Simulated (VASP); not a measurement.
Consider the following.

```yaml
crystal:
  lattice:
    - [0.00000, 3.16754, 3.16754]
    - [3.16754, 0.00000, 3.16754]
    - [3.16754, 3.16754, 0.00000]
  atoms:
    - { symbol: Hg, position: [0.00000, 0.00000, 0.00000] }
    - { symbol: Se, position: [0.75000, 0.75000, 0.75000] }
```

Method: PBE GGA, VASP's PBE PAW potentials (set 64) (plane waves; VASP 6.6.1). Numerical set-up: 300 eV cut-off, 12×12×12 Γ-centred mesh, Gaussian smearing of 0.14 eV, potentials Hg Se.

**Question.** Give the stress tensor in GPa (positive for a compressed cell).

**Answer.** 
```
-1.51   0.00   0.00
 0.00  -1.51   0.00
 0.00   0.00  -1.51
```
The pressure is its mean diagonal, -1.51 GPa.

The structure comes from a computed database's HgSe entry; how it stands against other phases isn't given here. The cell was not relaxed at this level.
